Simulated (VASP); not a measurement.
# LaMg2InAg2Pb (an interface model) in VASP: notebook

One crystal, LaMg2InAg2Pb (an interface model), is run at these levels: PBE; tasks: single point.

Everything below comes from runs of VASP 6.6.1. Logs are shortened: lines on timing, memory, paths and dates and some standing lists are left out, and cuts for length are marked.

### 1 Starting point

The cell holds a interface, 7 atoms: a = 5.033 Å, b = 5.140 Å, c = 8.682 Å, α = 88.49°, β = 90.60°, γ = 58.69°.

The cell was built by a generator and needn't be a form met in nature.

### 2 Single point, PBE

Input file INCAR:

```
SYSTEM = LaMg2InAg2Pb
ALGO = Fast
EDIFF = 1E-6
ENCUT = 520
GGA = PE
ISIF = 2
ISMEAR = -1
LASPH = .True.
LCHARG = .False.
LREAL = .False.
LWAVE = .False.
NBANDS = 41
NELM = 100
PREC = Accurate
SIGMA = 0.05
```

Input file KPOINTS:

```
k-points
0
Gamma
  4 3 2
  0 0 0
```

Input file POSCAR:

```
LaMg2InAg2Pb
1.0
   -5.0318080000      0.0892160000      0.0272190000
   -2.5931670000      4.4375060000     -0.0674880000
    0.0465210000      0.1600510000     -8.6807110000
Pb Mg Ag In La
1 2 2 1 1
Direct
    0.4183911288      0.4851799549      0.7683729320
    0.1251805421      0.1725066363      0.6803372628
    0.6548383945      0.9420244311      0.9108088844
    0.1436401644      0.6743786024      0.0980431532
    0.7699416083      0.3570430006      0.3396631823
    0.4670966156      0.0269087710      0.1992094753
    0.1286788608      0.7269880501      0.4754356573
```

Potentials or basis: VASP PAW PBE potentials, release 64 (Pb_d, Mg, Ag, In_d, La).

Started as:

```sh
cat potpaw_PBE.64/Pb_d/POTCAR potpaw_PBE.64/Mg/POTCAR potpaw_PBE.64/Ag/POTCAR potpaw_PBE.64/In_d/POTCAR potpaw_PBE.64/La/POTCAR > POTCAR
mpirun -np 1 vasp_std > vasp.out
```

OUTCAR:

```text
SYSTEM = LaMg2InAg2Pb
   EDIFF = 1E-6
   ENCUT = 520
   GGA = PE
   ISIF = 2
   ISMEAR = -1
   LASPH = .True.
   LREAL = .False.
   NELM = 100
   PREC = Accurate

 ion  position               nearest neighbor table
   1  0.418  0.485  0.768-   3 2.66   2 2.80   7 2.83   2 3.11   4 3.14   2 3.16   3 3.39   3 3.56

   2  0.125  0.173  0.680-   1 2.80   7 2.93   3 3.00   1 3.11   1 3.16   5 3.29   7 3.33
   3  0.655  0.942  0.911-   4 2.62   6 2.65   1 2.66   2 3.00   1 3.39   1 3.56
   4  0.144  0.674  0.098-   3 2.62   6 2.95   6 3.06   6 3.13   1 3.14   7 3.29   5 3.37
   5  0.770  0.357  0.340-   7 2.97   7 3.04   6 3.07   6 3.15   6 3.27   2 3.29   4 3.37   7 3.45

   6  0.467  0.027  0.199-   3 2.65   4 2.95   4 3.06   5 3.07   4 3.13   5 3.15   5 3.27   7 3.68
                             7 3.69
   7  0.129  0.727  0.475-   1 2.83   2 2.93   5 2.97   5 3.04   4 3.29   2 3.33   5 3.45   6 3.68
                             6 3.69

  LATTYP: Found a triclinic cell.
 ALAT       =     5.0326724628
 B/A-ratio  =     2.4544022097
 C/A-ratio  =     0.9907932412
 COS(alpha) =     0.0087475800
 COS(beta)  =     0.4736242697
 COS(gamma) =     0.6310064415

  Lattice vectors:

 A1 = (   5.0318080000,  -0.0892160000,  -0.0272190000)
 A2 = (   7.6714960000,  -4.3666710000,  -8.6404420000)
 A3 = (   2.4386410000,   4.3482900000,  -0.0947070000)

Analysis of symmetry for initial positions (statically):
=====================================================================
 Subroutine PRICEL returns:
 Original cell was already a primitive cell.

 Routine SETGRP: Setting up the symmetry group for a
 triclinic supercell.

 Subroutine GETGRP returns: Found  1 space group operations
 (whereof  1 operations were pure point group operations)
 out of a pool of  2 trial point group operations.

The static configuration has the point symmetry C_1 .

Analysis of symmetry for dynamics (positions and initial velocities):
=====================================================================
 Subroutine PRICEL returns:
 Original cell was already a primitive cell.

 Routine SETGRP: Setting up the symmetry group for a
 triclinic supercell.

 Subroutine GETGRP returns: Found  1 space group operations
 (whereof  1 operations were pure point group operations)
 out of a pool of  2 trial point group operations.

The dynamic configuration has the point symmetry C_1 .

 Subroutine INISYM returns: Found  1 space group operations
 (whereof  1 operations are pure point group operations),
 and found     1 'primitive' translations

----------------------------------------------------------------------------------------

                                     Primitive cell

  volume of cell :     191.7490

  direct lattice vectors                    reciprocal lattice vectors
    -5.031808000  0.089216000  0.027219000    -0.200835022 -0.117412232 -0.003241093
    -2.593167000  4.437506000 -0.067488000     0.004061637  0.227789532  0.004221647
     0.046521000  0.160051000 -8.680711000    -0.000661310 -0.002139099 -0.115240921

  length of vectors
     5.032672463  5.140090390  8.682310982     0.232660360  0.227864850  0.115262669

  position of ions in fractional coordinates (direct lattice)
     0.418391129  0.485179955  0.768372932
     0.125180542  0.172506636  0.680337263
     0.654838394  0.942024431  0.910808884
     0.143640164  0.674378602  0.098043153
     0.769941608  0.357043001  0.339663182
     0.467096616  0.026908771  0.199209475
     0.128678861  0.726988050  0.475435657

  ion indices of the primitive-cell ions
   primitive index   ion index
                 1           1
                 2           2
                 3           3
                 4           4
                 5           5
                 6           6
                 7           7

----------------------------------------------------------------------------------------

 KPOINTS: k-points

Automatic generation of k-mesh.
 Grid dimensions read from file:
 generate k-points for:    4    3    2

 Generating k-lattice:

  Cartesian coordinates                     Fractional coordinates (reciprocal lattice)
    -0.050208755 -0.029353058 -0.000810273     0.250000000  0.000000000  0.000000000
     0.001353879  0.075929844  0.001407216     0.000000000  0.333333333  0.000000000
    -0.000330655 -0.001069550 -0.057620460     0.000000000  0.000000000  0.500000000

  Length of vectors
     0.058165090  0.075954950  0.057631335

  Shift w.r.t. Gamma in fractional coordinates (k-lattice)
     0.000000000  0.000000000  0.000000000

 Subroutine IBZKPT returns following result:
 ===========================================

 Found     14 irreducible k-points:

 Following reciprocal coordinates:
            Coordinates               Weight
  0.000000  0.000000  0.000000      1.000000
  0.250000 -0.000000  0.000000      2.000000
  0.500000 -0.000000  0.000000      1.000000
  0.000000  0.333333 -0.000000      2.000000
  0.250000  0.333333 -0.000000      2.000000
  0.500000  0.333333 -0.000000      2.000000
 -0.250000  0.333333 -0.000000      2.000000
  0.000000  0.000000  0.500000      1.000000
  0.250000 -0.000000  0.500000      2.000000
  0.500000 -0.000000  0.500000      1.000000
  0.000000  0.333333  0.500000      2.000000
  0.250000  0.333333  0.500000      2.000000
  0.500000  0.333333  0.500000      2.000000
 -0.250000  0.333333  0.500000      2.000000
   k-points           NKPTS =     14   k-points in BZ     NKDIM =     14   number of bands    NBANDS=     41
   number of dos      NEDOS =    301   number of ions     NIONS =      7
   total plane-waves  NPLWV = 112000
   dimension x,y,z NGX =    40 NGY =   40 NGZ =   70
   dimension x,y,z NGXF=    80 NGYF=   80 NGZF=  140
   ions per type =               1   2   2   1   1
   NGX,Y,Z   is equivalent  to a cutoff of  13.21, 12.94, 13.40 a.u.
   NGXF,Y,Z  is equivalent  to a cutoff of  26.43, 25.87, 26.81 a.u.
 SYSTEM =  LaMg2InAg2Pb
   PREC   = accura    normal or accurate (medium, high low for compatibility)
   ISTART =      0    job   : 0-new  1-cont  2-samecut
   ICHARG =      2    charge: 1-file 2-atom 10-const
   ISPIN  =      1    spin polarized calculation?
   LNONCOLLINEAR =      F non collinear calculations
   LSORBIT =      F    spin-orbit coupling
   LASPH  =      T    aspherical Exc in radial PAW
   ENCUT  =  520.0 eV  38.22 Ry    6.18 a.u.   9.36  9.56 16.14*2*pi/ulx,y,z
   NELM   =    100;   NELMIN=  2; NELMDL= -5     # of ELM steps
   EDIFF  = 0.1E-05   stopping-criterion for ELM
[... 8 lines left out ...]
   TEBEG  =    0.0;   TEEND  =   0.0 temperature during run
   PSTRESS=    0.0 pullay stress
   NELECT =      64.0000    total number of electrons
   NUPDOWN=      -1.0000    fix difference up-down
   EMIN   =  10.00;   EMAX   =-10.00  energy-range for DOS
   EFERMI =   0.00;   METHOD = LEGACY
   ISMEAR =    -1;   SIGMA  =   0.05  broadening in eV -4-tet -1-fermi 0-gaus
   EFERMI_NEDOS =   21; number of points for ismear=-14 and -15
   IALGO  =     68    algorithm
   IMIX   =      4    mixing-type and parameters
     AMIX     =   0.40;   BMIX     =  1.00
     AMIX_MAG =   1.60;   BMIX_MAG =  1.00
  volume/ion in A,a.u.               =      27.39       184.86
  Fermi-wavevector in a.u.,A,eV,Ry     =   1.135596  2.145965 17.545775  1.289578
  Thomas-Fermi vector in A             =   2.272301
   LORBIT       =      0    0 simple, 1 ext, 2 COOP (PROOUT), +10 PAW based schemes
   GGA     = PE    functional components
   LHFCALC =     F    Hartree Fock is set to
   AEXX    =    0.0000 exact exchange contribution
   IVDW    =     0    specifies the selected vdW correction
   LEPSILON=     F    determine dielectric tensor
   LRPA    =     F    only Hartree local field effects (RPA)
 non-spin polarized calculation
 RMM-DIIS sequential band-by-band and
  energy-cutoff  :      520.00
  volume of cell :      191.75
 maximum number of plane-waves:      5176
 NGX is ok and might be reduce to    40
   NGX = 19   NGY = 19   NGZ = 33

 number of electron      63.9999999 magnetization

 Free energy of the ion-electron system (eV)
  ---------------------------------------------------
  ext. energy  EPLUGINS =         0.00000000
  ---------------------------------------------------
  free energy    TOTEN  =       -18.03189860 eV

  energy without entropy =      -18.00689539  energy(sigma->0) =      -18.01939699

 E-fermi :   5.3494     XC(G=0):  -9.4278

 val. band max:        5.2676635214   @ k =   0.5000  -0.0000   0.0000
 cond. band min:       5.3958879610   @ k =   0.0000   0.3333  -0.0000
 fundamental gap:      0.1282244395
 Fermi energy:         5.3493605987

 k-point     1 :       0.0000    0.0000    0.0000
  band No.  band energies     occupation
      1     -27.5865      2.00000
      2     -12.0911      2.00000
      3     -11.5503      2.00000
      4     -11.4698      2.00000
      5     -11.2953      2.00000
      6     -11.2519      2.00000
[... 33 lines left out ...]
     40       7.2615      0.00000
     41       7.2942      0.00000

 k-point     2 :       0.2500   -0.0000    0.0000
  band No.  band energies     occupation
      1     -27.5848      2.00000
      2     -12.0934      2.00000
      3     -11.5585      2.00000
      4     -11.4852      2.00000
      5     -11.2952      2.00000
      6     -11.2500      2.00000
[... 33 lines left out ...]
     40       7.2677      0.00000
     41       7.3028      0.00000

 k-point     3 :       0.5000   -0.0000    0.0000
  band No.  band energies     occupation
      1     -27.5832      2.00000
      2     -12.0959      2.00000
      3     -11.5680      2.00000
      4     -11.5008      2.00000
      5     -11.2950      2.00000
      6     -11.2477      2.00000
[... 33 lines left out ...]
     40       7.2744      0.00000
     41       7.2958      0.00000

 k-point     4 :       0.0000    0.3333   -0.0000
  band No.  band energies     occupation
      1     -27.5841      2.00000
      2     -12.0921      2.00000
      3     -11.5836      2.00000
      4     -11.4746      2.00000
      5     -11.2897      2.00000
      6     -11.2542      2.00000
[... 385 lines left out ...]
     40       7.2548      0.00000
     41       7.3592      0.00000

 k-point    13 :       0.5000    0.3333    0.5000
  band No.  band energies     occupation
      1     -27.5837      2.00000
      2     -12.0915      2.00000
      3     -11.5729      2.00000
      4     -11.4955      2.00000
      5     -11.2948      2.00000
      6     -11.2479      2.00000
[... 33 lines left out ...]
     40       7.2649      0.00000
     41       7.3593      0.00000

 k-point    14 :      -0.2500    0.3333    0.5000
  band No.  band energies     occupation
      1     -27.5831      2.00000
      2     -12.0935      2.00000
      3     -11.5852      2.00000
      4     -11.4879      2.00000
      5     -11.2910      2.00000
      6     -11.2516      2.00000
[... 33 lines left out ...]
     40       7.2778      0.00000
     41       7.3684      0.00000

------------------------ aborting loop because EDIFF is reached ----------------------------------------

  FORCE on cell =-STRESS in cart. coord.  units (eV):
  Direction    XX          YY          ZZ          XY          YZ          ZX
  --------------------------------------------------------------------------------------
  -------------------------------------------------------------------------------------
  Total       -0.4043638      4.0324578      9.3659521     -0.7449437      3.3084275      3.2930685
  in kB       -3.3787015     33.6935993     78.2581374     -6.2244504     27.6438924     27.5155586
  external PRESSURE =      36.1910117 kB  Pullay stress =       0.0000000 kB

 VOLUME and BASIS-vectors are now :
 -----------------------------------------------------------------------------
  energy-cutoff  :      520.00
  volume of cell :      191.75
      direct lattice vectors                 reciprocal lattice vectors
    -5.031808000  0.089216000  0.027219000    -0.200835022 -0.117412232 -0.003241093
    -2.593167000  4.437506000 -0.067488000     0.004061637  0.227789532  0.004221647
     0.046521000  0.160051000 -8.680711000    -0.000661310 -0.002139099 -0.115240921

 POSITION                                       TOTAL-FORCE (eV/Angst)
 -----------------------------------------------------------------------------------
     -3.32767      2.31330     -6.69138        -1.149756      0.395011     -1.959111
     -1.04557      0.88556     -5.91405         0.453550      0.748748     -0.515578
     -5.69548      4.38444     -7.95222        -0.234265     -1.214812      0.660967
     -2.46699      3.02107     -0.89269        -0.525576     -0.171787     -0.264131
     -4.78427      1.70743     -2.95166        -0.538303      0.313367      0.388660
     -2.41085      0.19296     -1.71838         0.348856      0.092174     -1.283203
     -2.51057      3.31359     -4.17268         1.645494     -0.162701      2.972396
 -----------------------------------------------------------------------------------
    total drift:                                0.001091      0.001354      0.000188

  FREE ENERGIE OF THE ION-ELECTRON SYSTEM (eV)
  ---------------------------------------------------
  free  energy   TOTEN  =       -18.0318985986 eV

  energy  without entropy=      -18.0068953904  energy(sigma->0) =      -18.01939699
```

It took 15 min on 1 thread of Intel Xeon Platinum 8259CL at 2.50GHz (Skylake/Cascade Lake), shared host; peak memory 0.45 GiB.

Results:

```yaml
Free_energy: -18.0319 eV
Pressure: 3.6 GPa
Largest_force: 3.401 eV/Å
Band_gap_on_the_k_mesh: none (metal or under the smearing width)
```

Forces on the atoms (eV/Å):
```
Pb  -1.150  0.395 -1.959
Mg   0.454  0.749 -0.516
Mg  -0.234 -1.215  0.661
Ag  -0.526 -0.172 -0.264
Ag  -0.538  0.313  0.389
In   0.349  0.092 -1.283
La   1.645 -0.163  2.972
```

Levels at points of the mesh, in eV from the Fermi level:
```tsv
k point	band 30	band 31	band 32	band 33	band 34	band 35
(0.00, 0.00, 0.00)	-0.40	0.25	0.37	0.69	0.97	1.12
(0.50, 0.00, 0.00)	-1.59	-1.39	-0.49	-0.08	0.24	1.11
(0.00, 0.00, 0.50)	-0.37	-0.17	0.27	0.58	1.13	1.29
(0.50, 0.00, 0.50)	-1.40	-1.00	-0.64	0.12	0.70	1.25
```

Caveat: the k mesh is coarse (spacing up to 0.48 Å⁻¹), so the values aren't converged.

(Continued in part 2 of 2.)
